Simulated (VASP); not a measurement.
# Nd3H (Pm-3n) in VASP: single point with PBE

Aim: the single point of Nd3H with PBE.

Everything below comes from runs of VASP 6.6.1. Logs are shortened: lines on timing, memory, paths and dates and some standing lists are left out, and cuts for length are marked.

## Step 1: The cell of the first run

The structure is cubic, space group Pm-3n (No. 223). The conventional cell has a = 6.150 Å, b = 6.150 Å, c = 6.150 Å, α = 90.00°, β = 90.00°, γ = 90.00°. Within 4.0 Å of Nd (site symmetry -4m2) lie 10 Nd at 3.07 to 3.77 Å and 4 H at 3.44 Å. Within 4.5 Å of H (site symmetry m-3) lie 12 Nd at 3.44 Å.

## Step 2: Single point, PBE

File POSCAR:

```
Nd3H
1.0
    6.1495579448      0.0000000000      0.0000000000
    0.0000000000      6.1495579448      0.0000000000
    0.0000000000      0.0000000000      6.1495579448
Nd H
6 2
Direct
    0.2500000000      0.0000000000      0.5000000000
    0.5000000000      0.7500000000      0.0000000000
    0.7500000000      0.0000000000      0.5000000000
    0.5000000000      0.2500000000      0.0000000000
    0.0000000000      0.5000000000      0.7500000000
    0.0000000000      0.5000000000      0.2500000000
    0.0000000000      0.0000000000      0.0000000000
    0.5000000000      0.5000000000      0.5000000000
```

File INCAR.step1:

```
PREC     = Accurate       # precision mode
ENCUT    = 400            # plane-wave cutoff, eV
EDIFF    = 1E-6           # SCF threshold, eV
ISMEAR   = 0              # smearing method
SIGMA    = 0.1            # smearing width, eV
LREAL    = False          # projectors in reciprocal space
LASPH    = True           # aspherical terms in the spheres
NELM     = 200            # most SCF steps
ALGO     = Normal         # electronic algorithm
ISIF     = 2              # what is computed and relaxed
LWAVE    = False          # write WAVECAR
LCHARG   = True           # write CHGCAR
LMAXMIX  = 6              # l up to which the mixer works
GGA      = PE             # functional
NBANDS   = 44             # bands
GGA_COMPAT= False        
NEDOS    = 2001           # points of the DOS
LORBIT   = 11             # projections on sites
```

File KPOINTS.step1:

```
Automatic mesh
0
Gamma
  6 6 6
```

File INCAR.step2:

```
PREC     = Accurate       # precision mode
ENCUT    = 400            # plane-wave cutoff, eV
EDIFF    = 1E-6           # SCF threshold, eV
ISMEAR   = -5             # smearing method
SIGMA    = 0.1            # smearing width, eV
LREAL    = False          # projectors in reciprocal space
LASPH    = True           # aspherical terms in the spheres
NELM     = 200            # most SCF steps
ALGO     = Normal         # electronic algorithm
ISIF     = 2              # what is computed and relaxed
LWAVE    = False          # write WAVECAR
LCHARG   = False          # write CHGCAR
LMAXMIX  = 6              # l up to which the mixer works
GGA      = PE             # functional
LORBIT   = 11             # projections on sites
NBANDS   = 44             # bands
NEDOS    = 2001           # points of the DOS
ICHARG   = 11             # starting density
GGA_COMPAT= False
```

File KPOINTS.step2:

```
Automatic mesh
0
Gamma
  9 9 9
```

Potentials or basis: VASP PAW PBE potentials, release 64 (Nd_3, H), 4f in core.

Started as:

```
> cat potpaw_PBE.64/Nd_3/POTCAR potpaw_PBE.64/H/POTCAR > POTCAR
> cp INCAR.step1 INCAR
> cp KPOINTS.step1 KPOINTS
> mpirun -np 1 vasp_std > vasp.out
> cp INCAR.step2 INCAR
> cp KPOINTS.step2 KPOINTS
> mpirun -np 1 vasp_std > vasp.out
```

OUTCAR:

```text
PREC = Accurate
   ENCUT = 400
   EDIFF = 1E-6
   ISMEAR = -5
   LREAL = False
   LASPH = True
   NELM = 200
   ISIF = 2
   GGA = PE
   LORBIT = 11
   ICHARG = 11

 ion  position               nearest neighbor table
   1  0.250  0.000  0.500-   3 3.07   3 3.07   4 3.77   2 3.77   4 3.77   2 3.77   6 3.77   5 3.77
                             6 3.77   5 3.77
   2  0.500  0.750  0.000-   4 3.07   4 3.07   1 3.77   1 3.77   3 3.77   3 3.77   6 3.77   5 3.77
                             5 3.77   6 3.77
   3  0.750  0.000  0.500-   1 3.07   1 3.07   4 3.77   2 3.77   4 3.77   2 3.77   6 3.77   5 3.77
                             6 3.77   5 3.77
   4  0.500  0.250  0.000-   2 3.07   2 3.07   3 3.77   1 3.77   3 3.77   1 3.77   6 3.77   5 3.77
                             5 3.77   6 3.77
   5  0.000  0.500  0.750-   6 3.07   6 3.07   3 3.77   4 3.77   1 3.77   2 3.77   1 3.77   3 3.77
                             2 3.77   4 3.77
   6  0.000  0.500  0.250-   5 3.07   5 3.07   3 3.77   4 3.77   1 3.77   2 3.77   1 3.77   3 3.77
                             2 3.77   4 3.77
   7  0.000  0.000  0.000-
   8  0.500  0.500  0.500-

  LATTYP: Found a simple cubic cell.
 ALAT       =     6.1495579448

  Lattice vectors:

 A1 = (   6.1495579448,   0.0000000000,   0.0000000000)
 A2 = (   0.0000000000,   6.1495579448,   0.0000000000)
 A3 = (   0.0000000000,   0.0000000000,   6.1495579448)

Analysis of symmetry for initial positions (statically):
=====================================================================
 Subroutine PRICEL returns:
 Original cell was already a primitive cell.

 Routine SETGRP: Setting up the symmetry group for a
 simple cubic supercell.

 Subroutine GETGRP returns: Found 48 space group operations
 (whereof 24 operations were pure point group operations)
 out of a pool of 48 trial point group operations.

The static configuration has the point symmetry T_h .
 The point group associated with its full space group is O_h .

Analysis of symmetry for dynamics (positions and initial velocities):
=====================================================================
 Subroutine PRICEL returns:
 Original cell was already a primitive cell.

 Routine SETGRP: Setting up the symmetry group for a
 simple cubic supercell.

 Subroutine GETGRP returns: Found 48 space group operations
 (whereof 24 operations were pure point group operations)
 out of a pool of 48 trial point group operations.

The dynamic configuration has the point symmetry T_h .
 The point group associated with its full space group is O_h .

 Subroutine INISYM returns: Found 48 space group operations
 (whereof 24 operations are pure point group operations),
 and found     1 'primitive' translations

----------------------------------------------------------------------------------------

                                     Primitive cell

  volume of cell :     232.5582

  direct lattice vectors                    reciprocal lattice vectors
     6.149557945  0.000000000  0.000000000     0.162613314  0.000000000  0.000000000
     0.000000000  6.149557945  0.000000000     0.000000000  0.162613314  0.000000000
     0.000000000  0.000000000  6.149557945     0.000000000  0.000000000  0.162613314

  length of vectors
     6.149557945  6.149557945  6.149557945     0.162613314  0.162613314  0.162613314

  position of ions in fractional coordinates (direct lattice)
     0.250000000  0.000000000  0.500000000
     0.500000000  0.750000000  0.000000000
     0.750000000  0.000000000  0.500000000
     0.500000000  0.250000000  0.000000000
     0.000000000  0.500000000  0.750000000
     0.000000000  0.500000000  0.250000000
     0.000000000  0.000000000  0.000000000
     0.500000000  0.500000000  0.500000000

  ion indices of the primitive-cell ions
   primitive index   ion index
                 1           1
                 2           2
                 3           3
                 4           4
                 5           5
                 6           6
                 7           7
                 8           8

----------------------------------------------------------------------------------------

 KPOINTS: Automatic mesh

Automatic generation of k-mesh.
 Grid dimensions read from file:
 generate k-points for:    9    9    9

 Generating k-lattice:

  Cartesian coordinates                     Fractional coordinates (reciprocal lattice)
     0.018068146  0.000000000  0.000000000     0.111111111  0.000000000  0.000000000
     0.000000000  0.018068146  0.000000000     0.000000000  0.111111111  0.000000000
     0.000000000  0.000000000  0.018068146     0.000000000  0.000000000  0.111111111

  Length of vectors
     0.018068146  0.018068146  0.018068146

  Shift w.r.t. Gamma in fractional coordinates (k-lattice)
     0.000000000  0.000000000  0.000000000

 TETIRR: Found    353 inequivalent tetrahedra from     4374

 Subroutine IBZKPT returns following result:
 ===========================================

 Found     35 irreducible k-points:

 Following reciprocal coordinates:
            Coordinates               Weight
  0.000000  0.000000  0.000000      1.000000
  0.111111  0.000000  0.000000      6.000000
  0.222222  0.000000  0.000000      6.000000
  0.333333  0.000000  0.000000      6.000000
  0.444444  0.000000  0.000000      6.000000
  0.111111  0.111111  0.000000     12.000000
[... 16 lines left out ...]
  0.333333  0.333333  0.111111     24.000000
  0.444444  0.333333  0.111111     48.000000
 [... further k-points ...]
   k-points           NKPTS =     35   k-points in BZ     NKDIM =     35   number of bands    NBANDS=     44
   number of dos      NEDOS =   2001   number of ions     NIONS =      8
   total plane-waves  NPLWV =  64000
   dimension x,y,z NGX =    40 NGY =   40 NGZ =   40
   dimension x,y,z NGXF=    80 NGYF=   80 NGZF=   80
   ions per type =               6   2
   NGX,Y,Z   is equivalent  to a cutoff of  10.81, 10.81, 10.81 a.u.
   NGXF,Y,Z  is equivalent  to a cutoff of  21.63, 21.63, 21.63 a.u.
 SYSTEM =  unknown system
   PREC   = accura    normal or accurate (medium, high low for compatibility)
   ISTART =      0    job   : 0-new  1-cont  2-samecut
   ICHARG =     11    charge: 1-file 2-atom 10-const
   ISPIN  =      1    spin polarized calculation?
   LNONCOLLINEAR =      F non collinear calculations
   LSORBIT =      F    spin-orbit coupling
   LASPH  =      T    aspherical Exc in radial PAW
   ENCUT  =  400.0 eV  29.40 Ry    5.42 a.u.  10.03 10.03 10.03*2*pi/ulx,y,z
   NELM   =    200;   NELMIN=  2; NELMDL=  0     # of ELM steps
   EDIFF  = 0.1E-05   stopping-criterion for ELM
   LREAL  =      F    real-space projection
   EDIFFG = 0.1E-04   stopping-criterion for IOM
   NSW    =      0    number of steps for IOM
   IBRION =     -1    ionic relax: 0-MD 1-quasi-New 2-CG
   NFREE  =      0    steps in history (QN), initial steepest desc. (CG)
   ISIF   =      2    stress and relaxation
   ISYM   =      2    0-nonsym 1-usesym 2-fastsym
   POTIM  = 0.5000    time-step for ionic-motion
   TEBEG  =    0.0;   TEEND  =   0.0 temperature during run
   PSTRESS=    0.0 pullay stress
   NELECT =      68.0000    total number of electrons
   NUPDOWN=      -1.0000    fix difference up-down
   EMIN   =  10.00;   EMAX   =-10.00  energy-range for DOS
   EFERMI =   0.00;   METHOD = LEGACY
   ISMEAR =    -5;   SIGMA  =   0.10  broadening in eV -4-tet -1-fermi 0-gaus
   EFERMI_NEDOS =   21; number of points for ismear=-14 and -15
   IALGO  =     38    algorithm
   IMIX   =      4    mixing-type and parameters
     AMIX     =   0.40;   BMIX     =  1.00
     AMIX_MAG =   1.60;   BMIX_MAG =  1.00
  volume/ion in A,a.u.               =      29.07       196.17
  Fermi-wavevector in a.u.,A,eV,Ry     =   1.086594  2.053365 16.064211  1.180686
  Thomas-Fermi vector in A             =   2.222734
   LORBIT       =     11    0 simple, 1 ext, 2 COOP (PROOUT), +10 PAW based schemes
   GGA     = PE    functional components
   LHFCALC =     F    Hartree Fock is set to
   AEXX    =    0.0000 exact exchange contribution
   IVDW    =     0    specifies the selected vdW correction
   LEPSILON=     F    determine dielectric tensor
   LRPA    =     F    only Hartree local field effects (RPA)
 non-spin polarized calculation
 Fermi weights with tetrahedron method with Bloechl corrections
  energy-cutoff  :      400.00
  volume of cell :      232.56
 maximum number of plane-waves:      4244

 number of electron      68.0000001 magnetization

 Free energy of the ion-electron system (eV)
  ---------------------------------------------------
  ext. energy  EPLUGINS =         0.00000000
  ---------------------------------------------------
  free energy    TOTEN  =       -30.26336497 eV

  energy without entropy =      -30.26336497  energy(sigma->0) =      -30.26336497

 E-fermi :   2.9011     XC(G=0):  -9.3253

 val. band max:        2.9110563680   @ k =   0.4444   0.4444   0.4444
 cond. band min:       2.8886642945   @ k =   0.1111   0.1111   0.1111
 fundamental gap:     -0.0223920736
 Fermi energy:         2.9010751922

 k-point     1 :       0.0000    0.0000    0.0000
  band No.  band energies     occupation
      1     -35.1782      2.00000
      2     -35.0892      2.00000
      3     -35.0892      2.00000
      4     -34.8359      2.00000
      5     -34.8359      2.00000
      6     -34.8359      2.00000
[... 36 lines left out ...]
     43       3.7577      0.00000
     44       4.1524      0.00000
[... 1040 lines left out ...]
      4     -34.9541      2.00000
      5     -34.9056      2.00000
      6     -34.8447      2.00000
[... 36 lines left out ...]
     43       4.5567      0.00000
     44       4.8507      0.00000

 [... further k-points ...]

------------------------ aborting loop because EDIFF is reached ----------------------------------------

  FORCE on cell =-STRESS in cart. coord.  units (eV):
  Direction    XX          YY          ZZ          XY          YZ          ZX
  --------------------------------------------------------------------------------------
  -------------------------------------------------------------------------------------
  Total        0.0912464      0.0912464      0.0912464      0.0000000      0.0000000      0.0000000
  in kB        0.6286296      0.6286296      0.6286296      0.0000000      0.0000000      0.0000000
  external PRESSURE =       0.6286296 kB  Pullay stress =       0.0000000 kB

 VOLUME and BASIS-vectors are now :
 -----------------------------------------------------------------------------
  energy-cutoff  :      400.00
  volume of cell :      232.56
      direct lattice vectors                 reciprocal lattice vectors
     6.149557945  0.000000000  0.000000000     0.162613314  0.000000000  0.000000000
     0.000000000  6.149557945  0.000000000     0.000000000  0.162613314  0.000000000
     0.000000000  0.000000000  6.149557945     0.000000000  0.000000000  0.162613314

 POSITION                                       TOTAL-FORCE (eV/Angst)
 -----------------------------------------------------------------------------------
      1.53739      0.00000      3.07478         0.000000     -0.000000      0.000000
      3.07478      4.61217      0.00000        -0.000000     -0.000000      0.000000
      4.61217      0.00000      3.07478        -0.000000      0.000000      0.000000
      3.07478      1.53739      0.00000        -0.000000      0.000000     -0.000000
      0.00000      3.07478      4.61217         0.000000      0.000000      0.000000
      0.00000      3.07478      1.53739         0.000000      0.000000     -0.000000
      0.00000      0.00000      0.00000         0.000000     -0.000000     -0.000000
      3.07478      3.07478      3.07478         0.000000     -0.000000     -0.000000
 -----------------------------------------------------------------------------------
    total drift:                               -0.000000     -0.000000      0.000000

  FREE ENERGIE OF THE ION-ELECTRON SYSTEM (eV)
  ---------------------------------------------------
  free  energy   TOTEN  =       -30.2633649749 eV

  energy  without entropy=      -30.2633649749  energy(sigma->0) =      -30.26336497

 total charge

# of ion       s       p       d       tot
------------------------------------------
    1        2.154   5.760   1.072   8.985
    2        2.154   5.760   1.072   8.985
    3        2.154   5.760   1.072   8.985
    4        2.154   5.760   1.072   8.985
    5        2.154   5.760   1.072   8.985
    6        2.154   5.760   1.072   8.985
    7        0.396   0.003   0.000   0.399
    8        0.396   0.003   0.000   0.399
--------------------------------------------------
tot         13.716  34.565   6.429  54.710
```

Run time: 2.3 min. Hardware: 1 thread of Intel Xeon Platinum 8559C (Emerald Rapids), shared host; peak memory 0.33 GiB.

What came out:

```
Valence electrons inside the program's atomic spheres : Nd 8.98; H 0.40
```

Levels at points of the mesh, in eV from the Fermi level:
```csv
k point,band 30,band 31,band 32,band 33,band 34,band 35,band 36,band 37,band 38,band 39
"(0.00, 0.00, 0.00)",-1.12,-1.12,-0.87,-0.18,-0.18,-0.18,-0.11,0.58,0.77,0.77
```

Caveat: spin-orbit coupling is left out, which moves the levels of the heavy elements; the 4f electrons are frozen in the core, so they carry no moment and show no levels; tetrahedron occupations give inexact forces and stress in metals. Spin polarisation is off, so any magnetic state and its effect on volume and gap are missing.
